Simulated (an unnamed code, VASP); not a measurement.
# TiSe2: VASP beside the unnamed code

One calculation is typed for both programs; each brings its own data sets. How far apart do they land? The cell is taken from a series of runs on this material, whose earlier steps may have relaxed, scaled, displaced or heated it; both programs get it as it stands.

Method: plane waves, with VASP 6.6.1 beside it; PBE, in the unnamed code.

### 1. The starting structure

The cell holds 3 atoms: 1 Ti and 2 Se. Its edges and angles: a = 3.668 Å, b = 3.538 Å, c = 30.460 Å, α = 90.0°, β = 90.0°, γ = 121.2°. Vacuum lies along c.

### 2. The unnamed code: zone-centre phonons, PBE, pair 1

The unnamed code runs on its PAW soft_1 files.

Second derivatives magnify differences that forces hide, and they need a tight electronic threshold.

Contents of input.yaml:

```yaml
crystal:
  lattice:
    - [3.6682460065, 0.0, 0.0]
    - [-1.8341230032, 3.0255183131, 0.0]
    - [0.0, 0.0, 30.46]
  atoms:
    - { symbol: Ti, position: [0.3310156283, 0.6620312567, 0.3282994091] }
    - { symbol: Se, position: [0.6678255191, 0.3356510383, 0.3807656927] }
    - { symbol: Se, position: [0.6678255191, 0.3356510383, 0.2758331255] }
  periodic: [true, true, false]
kpoints:
  mp_grid: { grid: [9, 9, 1] }
hamiltonian:
  xc: pbe
  pseudopotentials: { kind: paw, paw: { folder: soft_1 } }
scf:
  occupations: { method: fixed }
output:
  eigenvalues: true
phonons:
  method: dfpt
```

Command:

```bash
$ dft run input.yaml --threads 4 --pin off --max-ram 16384MiB --backend cpu --events-out ev --progress --plain --runs-dir out
```

Numbers of over 12 decimals in the logs are rounded to 6 here.

Log:

```text
Warning: crystal.symmetry: narrowed to the stabiliser of the run's FFT grids — unitary ops 4 → 2. A phonons.method: dfpt run fills in the rows of the dynamical matrix that it does not solve by its symmetry operations, which is exact only for operations that map its FFT grids onto themselves: filled in by any other, the frequencies could depend on the order in which like atoms are typed, or, by more than the grids' own error, on where the crystal sits among the grids' points. Excluded: 2 operations. The run can therefore solve more perturbations, solve them on more k-points, or both, and cost more. [rest of the remark cut]
Engine: dft, aarch64-unknown-linux-gnu
Pseudopotentials: kind: paw
Pseudopotential: Ti, paw, valence charge 12, recommended cutoff 420 eV (normal), soft_1/Ti.paw
Pseudopotential: Se, paw, valence charge 16, recommended cutoff 420 eV (normal), soft_1/Se.paw
Functional definition: PBE
  parameter kappa = 0.804
  parameter beta = 0.066725
  exchange = pbe_x(kappa = kappa, mu = beta*pi^2/3)
  correlation = pbe_c(beta = beta)
Crystal: 3 atoms, lattice volume = 338.056 Å³
Basis set: ecut = 420 eV, 6537 PW (Γ), exchange–correlation on 60×60×432 points (8 copies of the dense FFT grid, shifted against one another)
Bands: 27, of which v1, the nominal top of the filled ones, is band 22 counted from 1 (21 counted from 0)
Symmetry: 4 space group operations
k-points: 25 of 81 (irreducible under 2 space group operations, time reversal used)
Non-local potential: Ti, projectors of the file, l = 0: 3, l = 1: 2, l = 2: 3, l = 3: 1
Non-local potential: Se, projectors of the file, l = 0: 2, l = 1: 2, l = 2: 3, l = 3: 1
PAW form: soft (Blöchl's): semilocal exchange-correlation on the pseudo side does not see the compensation charge
PAW one-centre angular grid: Ti, 590 points (default); XC on 64 Gauss nodes
PAW one-centre angular grid: Se, 590 points (default); XC on 64 Gauss nodes
Initial density: superposition of atomic densities (neutral atoms: chi_scale 0, normalization atom)
Initial wavefunctions: pseudopotential atomic-orbital guess
Functional: x = pbe(κ = 0.804, μ = 0.219515), c = pbe(β = 0.066725)
SCF iter   1: F=—  HF=-13441.268859 eV  |F-HF|=—  |Δ(HF+E_count)|=         —  Δρ=2.40e-2  dr2=2.43e0  ethr=3.10e-3  ⟨swp⟩=6.0  Hψ=2786  notcnv=0  defer=61
preconditioner: auto → Resta (q_TF=auto, 1.942 Å⁻¹)  ε∞=2.2  [insulator: Δε(μ)=0.864 eV  Ē_g=7.320 eV  n_scr=18 (ndim 8)  ℏωp=8.1 eV  f_vac=0.766  ε∞_Penn≈2.2  vacuum switching on, ρ_ref=3.9e-3 e/Å³]
SCF iter   2: F=—  HF=-13441.447277 eV  |F-HF|=—  |Δ(HF+E_count)|=   1.78e-1  Δρ=3.39e-2  dr2=8.30e0  ethr=3.10e-3  ⟨swp⟩=4.1  Hψ=1828  notcnv=0  defer=63  recentre
SCF iter   3: F=—  HF=-13440.950312 eV  |F-HF|=—  |Δ(HF+E_count)|=   4.97e-1  Δρ=1.54e-2  dr2=1.06e0  ethr=3.10e-3  ⟨swp⟩=4.0  Hψ=1285  notcnv=0  defer=57
SCF iter   4: F=—  HF=-13440.792430 eV  |F-HF|=—  |Δ(HF+E_count)|=   1.58e-1  Δρ=4.61e-3  dr2=6.26e-2  ethr=2.40e-3  ⟨swp⟩=2.2  Hψ=1053  notcnv=0  defer=38
SCF iter   5: F=—  HF=-13440.805032 eV  |F-HF|=—  |Δ(HF+E_count)|=   1.26e-2  Δρ=3.21e-3  dr2=4.49e-2  ethr=1.42e-4  ⟨swp⟩=3.1  Hψ=1149  notcnv=0  defer=74
SCF iter   6: F=—  HF=-13440.797698 eV  |F-HF|=—  |Δ(HF+E_count)|=   7.33e-3  Δρ=4.31e-4  dr2=5.98e-4  ethr=1.02e-4  ⟨swp⟩=2.6  Hψ=947  notcnv=0  defer=73
SCF iter   7: F=—  HF=-13440.797733 eV  |F-HF|=—  |Δ(HF+E_count)|=   3.49e-5  Δρ=2.28e-4  dr2=2.02e-4  ethr=1.36e-6  ⟨swp⟩=3.2  Hψ=1321  notcnv=0  defer=74
SCF iter   8: F=—  HF=-13440.797733 eV  |F-HF|=—  |Δ(HF+E_count)|=   6.62e-9  Δρ=9.10e-5  dr2=4.41e-5  ethr=4.59e-7  ⟨swp⟩=2.9  Hψ=1158  notcnv=0  defer=74
SCF iter   9: F=—  HF=-13440.797724 eV  |F-HF|=—  |Δ(HF+E_count)|=   8.88e-6  Δρ=1.11e-5  dr2=6.98e-7  ethr=1.00e-7  ⟨swp⟩=2.8  Hψ=926  notcnv=0  defer=64
SCF iter  10: F=—  HF=-13440.797781 eV  |F-HF|=—  |Δ(HF+E_count)|=   5.66e-5  Δρ=4.35e-6  dr2=1.12e-7  ethr=1.59e-9  ⟨swp⟩=3.0  Hψ=1071  notcnv=0  defer=65
SCF iter  11: F=—  HF=-13440.797781 eV  |F-HF|=—  |Δ(HF+E_count)|=   1.28e-8  Δρ=1.37e-6  dr2=1.23e-8  ethr=2.54e-10  ⟨swp⟩=3.1  Hψ=1068  notcnv=0  defer=60
SCF iter  12: F=—  HF=-13440.797781 eV  |F-HF|=—  |Δ(HF+E_count)|=   1.19e-9  Δρ=9.54e-7  dr2=5.52e-9  ethr=2.79e-11  ⟨swp⟩=2.9  Hψ=970  notcnv=0  defer=60
SCF iter  13: F=—  HF=-13440.797781 eV  |F-HF|=—  |Δ(HF+E_count)|=  3.44e-10  Δρ=2.15e-7  dr2=1.61e-10  ethr=1.25e-11  ⟨swp⟩=2.7  Hψ=826  notcnv=0  defer=59
SCF iter  14: F=-13440.797781 eV  HF=-13440.797781 eV  |F-HF|=1.38e-10  |Δ(HF+E_count)|=  1.66e-10  Δρ=6.42e-8  dr2=3.18e-11  ethr=1.00e-12  ⟨swp⟩=20.9  Hψ=5506  notcnv=0
SCF 1 converged in 14 iterations: F = -13440.797781 eV  dr2 = 3.18e-11
  greatest PAW one-centre occupation: 1.000 electrons in one spin orbital (limit 2), on the Se atom at site 2 (counted from 0), in its partial waves of l = 2
DFPT response loops at Γ: preconditioner auto → none (the input reference at scf.mixing.eps_inf says where Resta's filter doesn't serve); β = 0.50; Broyden in place of MSR1
SCF converged after 14 iterations
Free energy (F): -13440.797781 eV
Harris-Foulkes:  -13440.797781 eV  (|F-HF|=1.38e-10)
Internal energy: -13440.797781 eV  (E = F + TS)
E sigma→0 (E₀):  -13440.797781 eV
Fermi energy:    -6.177829 eV
--- Per-component energies (eV) ---
  E_band       = -1584.363449
  E_kinetic    = 498.965992
  E_local      = -100253.993898  (includes V_loc(G=0)·N_el)
  E_nonlocal   = -648.896944
  E_hartree    = 49846.685234
  E_xc         = -285.862907
  E_vxc        = -325.455039  (∫ρ·V_xc dr)
  E_paw        = -5301.297368  (= ΣΔE_a)
  E_vpaw       = -548.352176  (= ΣTr[D̂ρ^β])
  E_aug_tail   = -0.000843  (compensation charges beyond the density's cutoff)
  E_ewald      = 42703.602954
  E_smearing   = -0.000000  (= −TS)
  E_closure    = -0.000000  (closes the sum)
  Σ components = -13440.797781   (vs F -13440.797781, Δ=0.00e0)
--- Band table (eV; the first three rows and the last of 25) ---
  k-point 0: bands = [... 18 lower, -7.1046, -6.5894, -6.4878, -6.2677, -4.7104, -3.3676, -3.2478, -3.2425, ... 1 higher]
  k-point 1: bands = [... 18 lower, -7.3462, -6.9252, -6.7064, -6.1968, -4.8203, -3.5521, -3.4192, -3.2981, ... 1 higher]
  k-point 2: bands = [... 18 lower, -7.6911, -7.2132, -7.1610, -6.3149, -5.1685, -3.7675, -3.5864, -3.5754, ... 1 higher]
  k-point 24: bands = [... 18 lower, -8.7255, -7.7841, -7.7735, -6.4817, -5.3863, -4.0848, -3.7485, -3.2491, ... 1 higher]
--- Phonons (Γ-DFPT): 9 representative perturbations + reference, on 25 of 81 k-points (Σ response iterations 42) ---
  ASR residual: 3.914e-5 → 0.000e0 eV/Å²; symmetrization residual: 1.164e-5 eV/Å²
  The last average, over the group as it would stand without the narrowing to the FFT grids, took up to 7.920e-6 eV/Å² of the zone centre's force constants
  ASR residual per site (eV/Å²): 3.91e-5 8.74e-6 2.64e-5
  Γ frequencies (cm⁻¹): 0.00 0.00 0.00 34.74 52.03 205.66 222.57 224.85 273.95
  non-analytic LO–TO correction: not included (Born effective charges unavailable; polar crystals: no LO–TO splitting at Γ)
```

It took 82 s on 4 threads of Arm Neoverse V1, shared host; peak memory 1.4 GiB.

In the SCF lines HF is the Harris–Foulkes energy and dr2 the Hartree energy of the density residual, in eV; the loop may stop once dr2 is under the threshold and the program's other checks hold. Hψ counts applications of the Hamiltonian.

(Part 1 of 3 ends here.)

[Lines on the potential files, build, host, timing and source positions are cut from VASP's logs without a mark.]

[Logs are printed without paths, hosts, clocks, repeated set-up lines and the standing remarks that a program may print on its own settings, such as how far it seeks lower states.]

[Hosts, paths, dates, database ids (printed as entryN), source tags and the programs' standing remarks are cut or masked in the printed files.]

[VASP runs that did not converge can be left out without a line of their own.]
